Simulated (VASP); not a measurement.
# Cu5C2 in VASP: settings compared, part 2 of 2

VASP 6.6.1. The steps go on from the part before.

## Step 3: Single point, PBE

INCAR

```
ALGO = Normal
EDIFF = 1E-6
ENCUT = 520
GGA = PE
ISIF = 2
ISMEAR = -1
LASPH = True
LCHARG = True
LELF = True
LREAL = False
LVACPOTAV = True
LVHAR = True
LWAVE = False
NBANDS = 40
NELM = 100
PREC = Accurate
SIGMA = 0.05
```

KPOINTS

```
k-points
0
Gamma
  12 12 1
```

POSCAR

```
Cu5C2
1.0
    2.5560000000      0.0000000000      0.0000000000
   -1.2780000000      2.2135609321      0.0000000000
    0.0000000000      0.0000000000     24.2480000000
Cu C
5 2
Direct
    0.0000000000      0.0000000000      0.2680633454
    0.3333333333      0.6666666667      0.3541322996
    0.6666666667      0.3333333333      0.4402012537
    0.0000000000      0.0000000000      0.5262702079
    0.3333333333      0.6666666667      0.6123391620
    0.3333333333      0.6666666667      0.7319366546
    0.6666666667      0.3333333333      0.7319366546
```

Potentials or basis: VASP PAW PBE potentials, release 64 (Cu, C).

Started as:

```sh
$ cat potpaw_PBE.64/Cu/POTCAR potpaw_PBE.64/C/POTCAR > POTCAR
$ mpirun -np 1 vasp_std > vasp.out
```

OUTCAR:

```text
EDIFF = 1E-6
   ENCUT = 520
   GGA = PE
   ISIF = 2
   ISMEAR = -1
   LASPH = True
   LREAL = False
   NELM = 100
   PREC = Accurate

 ion  position               nearest neighbor table
   1  0.000  0.000  0.268-   2 2.56   2 2.56   2 2.56
   2  0.333  0.667  0.354-   3 2.56   3 2.56   3 2.56   1 2.56   1 2.56   1 2.56
   3  0.667  0.333  0.440-   2 2.56   2 2.56   2 2.56   4 2.56   4 2.56   4 2.56
   4  0.000  0.000  0.526-   5 2.56   5 2.56   5 2.56   3 2.56   3 2.56   3 2.56
   5  0.333  0.667  0.612-   4 2.56   4 2.56   4 2.56
   6  0.333  0.667  0.732-   7 1.48   7 1.48   7 1.48
   7  0.667  0.333  0.732-   6 1.48   6 1.48   6 1.48

  LATTYP: Found a hexagonal cell.
 ALAT       =     2.5560000000
 C/A-ratio  =     9.4866979656

  Lattice vectors:

 A1 = (   2.5560000000,   0.0000000000,   0.0000000000)
 A2 = (  -1.2780000000,   2.2135609321,   0.0000000000)
 A3 = (   0.0000000000,   0.0000000000,  24.2480000000)

Analysis of symmetry for initial positions (statically):
=====================================================================
 Subroutine PRICEL returns:
 Original cell was already a primitive cell.

 Routine SETGRP: Setting up the symmetry group for a
 hexagonal supercell.

 Subroutine GETGRP returns: Found  6 space group operations
 (whereof  6 operations were pure point group operations)
 out of a pool of 24 trial point group operations.

The static configuration has the point symmetry C_3v.

Analysis of symmetry for dynamics (positions and initial velocities):
=====================================================================
 Subroutine PRICEL returns:
 Original cell was already a primitive cell.

 Routine SETGRP: Setting up the symmetry group for a
 hexagonal supercell.

 Subroutine GETGRP returns: Found  6 space group operations
 (whereof  6 operations were pure point group operations)
 out of a pool of 24 trial point group operations.

The dynamic configuration has the point symmetry C_3v.

 Subroutine INISYM returns: Found  6 space group operations
 (whereof  6 operations are pure point group operations),
 and found     1 'primitive' translations

----------------------------------------------------------------------------------------

                                     Primitive cell

  volume of cell :     137.1918

  direct lattice vectors                    reciprocal lattice vectors
     2.556000000  0.000000000  0.000000000     0.391236307  0.225880387  0.000000000
    -1.278000000  2.213560932  0.000000000     0.000000000  0.451760774  0.000000000
     0.000000000  0.000000000 24.248000000     0.000000000  0.000000000  0.041240515

  length of vectors
     2.556000000  2.556000000 24.248000000     0.451760774  0.451760774  0.041240515

  position of ions in fractional coordinates (direct lattice)
     0.000000000  0.000000000  0.268063345
     0.333333333  0.666666667  0.354132300
     0.666666667  0.333333333  0.440201254
     0.000000000  0.000000000  0.526270208
     0.333333333  0.666666667  0.612339162
[... 36 lines left out ...]

 Found     19 irreducible k-points:

 Following reciprocal coordinates:
            Coordinates               Weight
  0.000000  0.000000  0.000000      1.000000
  0.083333 -0.000000  0.000000      6.000000
  0.166667 -0.000000  0.000000      6.000000
  0.250000 -0.000000  0.000000      6.000000
  0.333333  0.000000  0.000000      6.000000
  0.416667 -0.000000  0.000000      6.000000
[... 11 lines left out ...]
  0.333333  0.250000  0.000000     12.000000
  0.333333  0.333333  0.000000      2.000000
   k-points           NKPTS =     19   k-points in BZ     NKDIM =     19   number of bands    NBANDS=     40
   number of dos      NEDOS =    301   number of ions     NIONS =      7
   total plane-waves  NPLWV =  72000
   dimension x,y,z NGX =    20 NGY =   20 NGZ =  180
   dimension x,y,z NGXF=    40 NGYF=   40 NGZF=  360
   ions per type =               5   2
   NGX,Y,Z   is equivalent  to a cutoff of  13.01, 13.01, 12.34 a.u.
   NGXF,Y,Z  is equivalent  to a cutoff of  26.02, 26.02, 24.68 a.u.
 SYSTEM =  unknown system
   PREC   = accura    normal or accurate (medium, high low for compatibility)
   ISTART =      0    job   : 0-new  1-cont  2-samecut
   ICHARG =      2    charge: 1-file 2-atom 10-const
   ISPIN  =      1    spin polarized calculation?
   LNONCOLLINEAR =      F non collinear calculations
   LSORBIT =      F    spin-orbit coupling
   LASPH  =      T    aspherical Exc in radial PAW
   ENCUT  =  520.0 eV  38.22 Ry    6.18 a.u.   4.75  4.75 45.09*2*pi/ulx,y,z
   NELM   =    100;   NELMIN=  2; NELMDL= -5     # of ELM steps
   EDIFF  = 0.1E-05   stopping-criterion for ELM
   LREAL  =      F    real-space projection
   EDIFFG = 0.1E-04   stopping-criterion for IOM
   NSW    =      0    number of steps for IOM
   IBRION =     -1    ionic relax: 0-MD 1-quasi-New 2-CG
   NFREE  =      0    steps in history (QN), initial steepest desc. (CG)
   ISIF   =      2    stress and relaxation
   ISYM   =      2    0-nonsym 1-usesym 2-fastsym
   POTIM  = 0.5000    time-step for ionic-motion
   TEBEG  =    0.0;   TEEND  =   0.0 temperature during run
   PSTRESS=    0.0 pullay stress
   NELECT =      63.0000    total number of electrons
   NUPDOWN=      -1.0000    fix difference up-down
   EMIN   =  10.00;   EMAX   =-10.00  energy-range for DOS
   EFERMI =   0.00;   METHOD = LEGACY
   ISMEAR =    -1;   SIGMA  =   0.05  broadening in eV -4-tet -1-fermi 0-gaus
   EFERMI_NEDOS =   21; number of points for ismear=-14 and -15
   IALGO  =     38    algorithm
   IMIX   =      4    mixing-type and parameters
     AMIX     =   0.40;   BMIX     =  1.00
     AMIX_MAG =   1.60;   BMIX_MAG =  1.00
  volume/ion in A,a.u.               =      19.60       132.26
  Fermi-wavevector in a.u.,A,eV,Ry     =   1.263026  2.386773 21.704483  1.595234
  Thomas-Fermi vector in A             =   2.396404
   LORBIT       =      0    0 simple, 1 ext, 2 COOP (PROOUT), +10 PAW based schemes
   GGA     = PE    functional components
   LHFCALC =     F    Hartree Fock is set to
   AEXX    =    0.0000 exact exchange contribution
   IVDW    =     0    specifies the selected vdW correction
   LEPSILON=     F    determine dielectric tensor
   LRPA    =     F    only Hartree local field effects (RPA)
 non-spin polarized calculation
  energy-cutoff  :      520.00
  volume of cell :      137.19
 maximum number of plane-waves:      3713
 NGX is ok and might be reduce to    20
   NGX =  9   NGY =  9   NGZ = 91

 number of electron      63.0000005 magnetization

 Free energy of the ion-electron system (eV)
  ---------------------------------------------------
  ext. energy  EPLUGINS =         0.00000000
  ---------------------------------------------------
  free energy    TOTEN  =       -35.94522396 eV

  energy without entropy =      -35.93060974  energy(sigma->0) =      -35.93791685

 E-fermi :   2.0695     XC(G=0):  -7.4989

 val. band max:        2.0377311280   @ k =   0.1667   0.1667   0.0000
 cond. band min:       2.0743265761   @ k =   0.0000   0.0000   0.0000
 fundamental gap:      0.0365954481
 Fermi energy:         2.0694609990

 k-point     1 :       0.0000    0.0000    0.0000
  band No.  band energies     occupation
      1     -17.3274      2.00000
      2      -6.9700      2.00000
      3      -6.2947      2.00000
      4      -5.7595      2.00000
      5      -4.6608      2.00000
      6      -3.4857      2.00000
[... 806 lines left out ...]
     39       8.0300      0.00000
     40       8.6708      0.00000

------------------------ aborting loop because EDIFF is reached ----------------------------------------

  FORCE on cell =-STRESS in cart. coord.  units (eV):
  Direction    XX          YY          ZZ          XY          YZ          ZX
  --------------------------------------------------------------------------------------
  -------------------------------------------------------------------------------------
  Total       -4.3047277     -4.3047277      0.3383194      0.0000000      0.0000000      0.0000000
  in kB      -50.2722140    -50.2722140      3.9510196      0.0000000      0.0000000      0.0000000
  external PRESSURE =     -32.1978028 kB  Pullay stress =       0.0000000 kB

 VOLUME and BASIS-vectors are now :
 -----------------------------------------------------------------------------
  energy-cutoff  :      520.00
  volume of cell :      137.19
      direct lattice vectors                 reciprocal lattice vectors
     2.556000000  0.000000000  0.000000000     0.391236307  0.225880387  0.000000000
    -1.278000000  2.213560932  0.000000000     0.000000000  0.451760774  0.000000000
     0.000000000  0.000000000 24.248000000     0.000000000  0.000000000  0.041240515

 POSITION                                       TOTAL-FORCE (eV/Angst)
 -----------------------------------------------------------------------------------
      0.00000      0.00000      6.50000         0.000000     -0.000000     -0.008065
     -0.00000      1.47571      8.58700         0.000000     -0.000000      0.007253
      1.27800      0.73785     10.67400        -0.000000     -0.000000      0.016587
      0.00000      0.00000     12.76100         0.000000      0.000000      0.024500
     -0.00000      1.47571     14.84800         0.000000      0.000000     -0.201947
     -0.00000      1.47571     17.74800         0.000000     -0.000000      0.040021
      1.27800      0.73785     17.74800         0.000000     -0.000000      0.121652
 -----------------------------------------------------------------------------------
    total drift:                                0.000002     -0.000001      0.000435

  FREE ENERGIE OF THE ION-ELECTRON SYSTEM (eV)
  ---------------------------------------------------
  free  energy   TOTEN  =       -35.9452239559 eV

  energy  without entropy=      -35.9306097427  energy(sigma->0) =      -35.93791685
```

It took 2.3 min on 1 thread of AMD EPYC 9R45 (Zen 5), shared host; peak memory 0.26 GiB.

What came out:

```yaml
Free_energy: -35.9452 eV
Largest_force: 0.202 eV/Å
Band_gap_on_the_k_mesh: none (metal or under the smearing width)
```

Forces on the atoms (eV/Å):
```
Cu   0.000  0.000 -0.008
Cu   0.000  0.000  0.007
Cu   0.000  0.000  0.017
Cu   0.000  0.000  0.025
Cu   0.000  0.000 -0.202
C    0.000  0.000  0.040
C    0.000  0.000  0.122
```

## Step 4: Single point, PBE+D3(BJ)

Changes to INCAR since step 3:

```diff
@@ -6,2 +6,3 @@
 ISMEAR = -1
+IVDW = 12
 LASPH = True
```

KPOINTS is that of step 3.

POSCAR is that of step 3.

Started as:

```sh
$ cat potpaw_PBE.64/Cu/POTCAR potpaw_PBE.64/C/POTCAR > POTCAR
$ mpirun -np 1 vasp_std > vasp.out
```

Wall time 2.4 min (1 thread of AMD EPYC 9R45 (Zen 5), shared host); peak memory 0.27 GiB.

It converged, with:

- Free energy: -38.6547 eV
- Largest force: 0.276 eV/Å
- Band gap on the k mesh: none (metal or under the smearing width)
- Dispersion energy per atom: -0.387 eV

Forces on the atoms (eV/Å):
```
Cu   0.000  0.000  0.152
Cu   0.000  0.000  0.100
Cu   0.000  0.000  0.022
Cu   0.000  0.000 -0.034
Cu   0.000  0.000 -0.276
C    0.000  0.000 -0.022
C    0.000  0.000  0.057
```

Levels at points of the mesh, in eV from the Fermi level:
| k point | band 28 | band 29 | band 30 | band 31 | band 32 | band 33 | band 34 | band 35 | band 36 | band 37 |
| --- | --- | --- | --- | --- | --- | --- | --- | --- | --- | --- |
| (0.00, 0.00, 0.00) | -1.95 | -1.95 | -1.75 | -1.75 | -1.62 | -1.62 | -0.83 | 0.00 | 3.56 | 4.23 |
| (0.50, 0.00, 0.00) | -1.45 | -1.37 | -0.45 | 0.30 | 0.79 | 1.18 | 1.50 | 1.68 | 4.14 | 4.96 |

## Step 5: Single point, PBE+D4

Changes to INCAR since step 4:

```diff
@@ -6,3 +6,3 @@
 ISMEAR = -1
-IVDW = 12
+IVDW = 13
 LASPH = True
```

KPOINTS is that of step 4.

POSCAR is that of step 4.

Potentials or basis: VASP PAW PBE potentials, release 64 (Cu, C).

Started as:

```sh
$ cat potpaw_PBE.64/Cu/POTCAR potpaw_PBE.64/C/POTCAR > POTCAR
$ mpirun -np 1 vasp_std > vasp.out
```

OUTCAR:

```text
EDIFF = 1E-6
   ENCUT = 520
   GGA = PE
   ISIF = 2
   ISMEAR = -1
   IVDW = 13
   LASPH = True
   LREAL = False
   NELM = 100
   PREC = Accurate

 ion  position               nearest neighbor table
   1  0.000  0.000  0.268-   2 2.56   2 2.56   2 2.56
   2  0.333  0.667  0.354-   3 2.56   3 2.56   3 2.56   1 2.56   1 2.56   1 2.56
   3  0.667  0.333  0.440-   2 2.56   2 2.56   2 2.56   4 2.56   4 2.56   4 2.56
   4  0.000  0.000  0.526-   5 2.56   5 2.56   5 2.56   3 2.56   3 2.56   3 2.56
   5  0.333  0.667  0.612-   4 2.56   4 2.56   4 2.56
   6  0.333  0.667  0.732-   7 1.48   7 1.48   7 1.48
   7  0.667  0.333  0.732-   6 1.48   6 1.48   6 1.48

  LATTYP: Found a hexagonal cell.
 ALAT       =     2.5560000000
 C/A-ratio  =     9.4866979656

  Lattice vectors:

 A1 = (   2.5560000000,   0.0000000000,   0.0000000000)
 A2 = (  -1.2780000000,   2.2135609321,   0.0000000000)
 A3 = (   0.0000000000,   0.0000000000,  24.2480000000)

Analysis of symmetry for initial positions (statically):
=====================================================================
 Subroutine PRICEL returns:
[... 182 lines left out ...]

 k-point     1 :       0.0000    0.0000    0.0000
  band No.  band energies     occupation
      1     -17.3274      2.00000
      2      -6.9700      2.00000
      3      -6.2947      2.00000
      4      -5.7595      2.00000
      5      -4.6608      2.00000
      6      -3.4857      2.00000
[... 806 lines left out ...]
     39       8.0300      0.00000
     40       8.6708      0.00000

------------------------ aborting loop because EDIFF is reached ----------------------------------------

  DFT-D4 for vdW energy calculation

  Edisp (eV):   -2.73300

  FORCE on cell =-STRESS in cart. coord.  units (eV):
  Direction    XX          YY          ZZ          XY          YZ          ZX
  --------------------------------------------------------------------------------------
  -------------------------------------------------------------------------------------
  Total      -6.93697    -6.93697    -1.80344     0.00000     0.00000     0.00000
  in kB     -81.01247   -81.01247   -21.06121     0.00000     0.00000     0.00000
  external pressure =      -61.03 kB  Pullay stress =        0.00 kB

 VOLUME and BASIS-vectors are now :
 -----------------------------------------------------------------------------
  energy-cutoff  :      520.00
  volume of cell :      137.19
      direct lattice vectors                 reciprocal lattice vectors
     2.556000000  0.000000000  0.000000000     0.391236307  0.225880387  0.000000000
    -1.278000000  2.213560932  0.000000000     0.000000000  0.451760774  0.000000000
     0.000000000  0.000000000 24.248000000     0.000000000  0.000000000  0.041240515

 POSITION                                       TOTAL-FORCE (eV/Angst)
 -----------------------------------------------------------------------------------
      0.00000      0.00000      6.50000         0.000000     -0.000000      0.151088
     -0.00000      1.47571      8.58700        -0.000000      0.000000      0.084386
      1.27800      0.73785     10.67400         0.000000     -0.000000      0.014154
      0.00000      0.00000     12.76100         0.000000     -0.000000     -0.029962
     -0.00000      1.47571     14.84800        -0.000000     -0.000000     -0.246296
     -0.00000      1.47571     17.74800         0.000000     -0.000000     -0.028416
      1.27800      0.73785     17.74800         0.000000     -0.000000      0.055046
 -----------------------------------------------------------------------------------
    total drift:                                0.000002     -0.000001      0.000435

  FREE ENERGIE OF THE ION-ELECTRON SYSTEM (eV)
  ---------------------------------------------------
  free  energy   TOTEN  =       -38.6782200297 eV

  energy  without entropy=      -38.6636058165  energy(sigma->0) =      -38.67091292
```

It took 2.2 min on 1 thread of AMD EPYC 9R45 (Zen 5), shared host; peak memory 0.26 GiB.

Results:

```
Free energy                : -38.6782 eV
Largest force              : 0.246 eV/Å
Band gap on the k mesh     : none (metal or under the smearing width)
Dispersion energy per atom : -0.390 eV
```

Forces in eV/Å, atoms in the order of the input:
```
Cu   0.000  0.000  0.151
Cu   0.000  0.000  0.084
Cu   0.000  0.000  0.014
Cu   0.000  0.000 -0.030
Cu   0.000  0.000 -0.246
C    0.000  0.000 -0.028
C    0.000  0.000  0.055
```

## Step 6: Single point, PBE+TS

Changes to INCAR since step 5:

```diff
@@ -6,3 +6,3 @@
 ISMEAR = -1
-IVDW = 13
+IVDW = 2
 LASPH = True
```

KPOINTS is that of step 5.

POSCAR is that of step 5.

Potentials or basis: VASP PAW PBE potentials, release 64 (Cu, C).

Started as:

```sh
$ cat potpaw_PBE.64/Cu/POTCAR potpaw_PBE.64/C/POTCAR > POTCAR
$ mpirun -np 1 vasp_std > vasp.out
```

Wall time 2.3 min (1 thread of AMD EPYC 9R45 (Zen 5), shared host); peak memory 0.26 GiB.

The run converged. Its results:

```
Free energy                : -38.4685 eV
Largest force              : 0.328 eV/Å
Band gap on the k mesh     : none (metal or under the smearing width)
Hirshfeld charges          : Cu -0.01, +0.01, -0.00; C -0.01 e
Dispersion energy per atom : -0.360 eV
```

Forces in eV/Å, atoms in the order of the input:
```
Cu   0.000  0.000  0.159
Cu   0.000  0.000  0.166
Cu   0.000  0.000  0.023
Cu   0.000  0.000 -0.091
Cu   0.000  0.000 -0.328
C    0.000  0.000 -0.020
C    0.000  0.000  0.091
```

Levels at points of the mesh, in eV from the Fermi level:
| k point | band 28 | band 29 | band 30 | band 31 | band 32 | band 33 | band 34 | band 35 | band 36 | band 37 |
| --- | --- | --- | --- | --- | --- | --- | --- | --- | --- | --- |
| (0.00, 0.00, 0.00) | -1.95 | -1.95 | -1.75 | -1.75 | -1.62 | -1.62 | -0.83 | 0.00 | 3.56 | 4.23 |
| (0.50, 0.00, 0.00) | -1.45 | -1.37 | -0.45 | 0.30 | 0.79 | 1.18 | 1.50 | 1.68 | 4.14 | 4.96 |

Caveat: atom-pairwise D2, TS and ULG terms overbind metals.

## Step 7: Overview

```tsv
level	potentials or basis	gap on the mesh (eV)	largest force (eV/Å)
LDA	VASP PAW LDA potentials, release 64 (Cu, C)	none	0.50
PBE	VASP PAW PBE potentials, release 64 (Cu, C)	none	0.20
PBE+D3(BJ)	VASP PAW PBE potentials, release 64 (Cu, C)	none	0.28
PBE+D4	VASP PAW PBE potentials, release 64 (Cu, C)	none	0.25
PBE+TS	VASP PAW PBE potentials, release 64 (Cu, C)	none	0.33
```

Alike in all rows: task single point; no spin polarisation; cell as given; k mesh 12 × 12 × 1; cutoff (eV) 520; smearing fermi-dirac 0.05 eV.

Caveats: atom-pairwise D2, TS and ULG terms overbind metals (some runs).

Total energies depend on the potentials used, so only differences within one code and one set of settings carry meaning.
